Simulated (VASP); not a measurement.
Computed with PBE GGA, VASP's PBE PAW potentials (set 64) (plane waves; VASP).

VASP ran on this input.

**POSCAR**
```
Be2C
1
    0.0000000000     2.2134000000     2.2134000000
    2.2134000000     0.0000000000     2.2134000000
    2.2134000000     2.2134000000     0.0000000000
Be C
2 1
Direct
  0.2500000000   0.2500000000   0.2500000000
  0.7500000000   0.7500000000   0.7500000000
  0.0000000000   0.0000000000   0.0000000000
```

INCAR:
```
! general
SYSTEM = Be2C
PREC   = Accurate
ENCUT  = 520
LREAL  = .False.
LASPH  = .True.

! electronic loop
EDIFF  = 1E-6
NELM   = 100
ALGO   = Normal

! smearing
ISMEAR = 0
SIGMA  = 0.05

! functional
GGA    = PE

! ions
ISIF   = 2

! output
LWAVE  = .False.
LCHARG = .False.
```

**KPOINTS**
```
Automatic
0
G
 7 7 7
```

POTCAR, in this order: Be C (PBE.64 set). Program: vasp_std.

Question: Predict the energy per atom (σ→0), pressure.

Answer: 
```
Item                            Value
---------------------  --------------
energy per atom (σ→0)  -5.800 eV/atom
pressure                   -11.76 GPa
```

**OSZICAR**
```
...
DAV:   6    -0.174522161687E+02    0.98399E+00   -0.42533E+00   328   0.113E+01    0.201E+00
DAV:   7    -0.174095955301E+02    0.42621E-01   -0.12148E-01   480   0.293E+00    0.120E+00
DAV:   8    -0.174012647344E+02    0.83308E-02   -0.92427E-03   320   0.137E+00    0.158E-01
DAV:   9    -0.174012946456E+02   -0.29911E-04   -0.60391E-05   520   0.737E-02    0.122E-01
DAV:  10    -0.174013481487E+02   -0.53503E-04   -0.20646E-04   344   0.113E-01    0.153E-02
DAV:  11    -0.174013420587E+02    0.60900E-05   -0.55779E-05   368   0.415E-02    0.279E-03
DAV:  12    -0.174013420443E+02    0.14458E-07   -0.12006E-06   248   0.116E-02
   1 F= -.17401342E+02 E0= -.17401342E+02  d E =-.840121E-15
```

The compound is Be2C in the antifluorite structure. The cell was not relaxed at this level.
